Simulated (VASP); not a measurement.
```
TlCl
1.0
    3.76766     0.00000     0.00000
    0.00000     3.76766     0.00000
    0.00000     0.00000     3.76766
Tl Cl
1 1
Direct
  0.00000   0.00000   0.00000
  0.50000   0.50000   0.50000
```

These are PBEsol GGA, VASP's PBE PAW potentials (set 64) (plane waves; VASP 6.6.1) values and carry that method's errors. Settings: 480 eV cut-off, 8×8×8 Γ-centred mesh, Gaussian smearing of 0.050 eV, potentials Tl_d Cl.

Unless said otherwise, spin-orbit coupling is left out, though it shifts the bands of the heavy elements here.

Each row applies one change to this cell, which was relaxed at other settings and keeps the small stress of the first row; at a fixed cut-off the stress holds a Pulay part, so it need not integrate to ΔE exactly. Stress is in GPa, positive when the cell is compressed; gaps are those on the k-mesh, and 0.00 means metallic.

```tsv
change	ΔE (meV/atom)	σxx	σyy	σzz	largest shear component, with its sign (GPa)	gap (eV)
none	0.0	-0.03	-0.03	-0.03	0.00	1.80
shear strain γ_xy = +0.5 %	0.0	-0.03	-0.03	-0.03	-0.05	1.80
shear strain γ_xy = -0.5 %	0.0	-0.03	-0.03	-0.03	0.05	1.80
shear strain γ_xy = +1.0 %	0.1	-0.02	-0.02	-0.02	-0.11	1.80
shear strain γ_xy = -1.0 %	0.1	-0.02	-0.02	-0.02	0.11	1.80
shear strain γ_xy = +1.5 %	0.2	-0.02	-0.02	-0.02	-0.16	1.79
shear strain γ_xy = -1.5 %	0.2	-0.02	-0.02	-0.02	0.16	1.79
shear strain γ_xy = +2.0 %	0.4	-0.01	-0.01	-0.01	-0.22	1.79
shear strain γ_xy = -2.0 %	0.4	-0.01	-0.01	-0.01	0.22	1.79
shear strain γ_xy = +2.5 %	0.6	0.00	0.00	0.01	-0.27	1.79
shear strain γ_xy = -2.5 %	0.6	0.00	0.00	0.01	0.27	1.79
shear strain γ_xy = +3.0 %	0.8	0.01	0.01	0.02	-0.33	1.79
shear strain γ_xy = -3.0 %	0.8	0.01	0.01	0.02	0.33	1.79
```

Failed runs are left out, and for metals the shear rows, which the mesh's noise covers.

The compound is TlCl in the CsCl type structure.
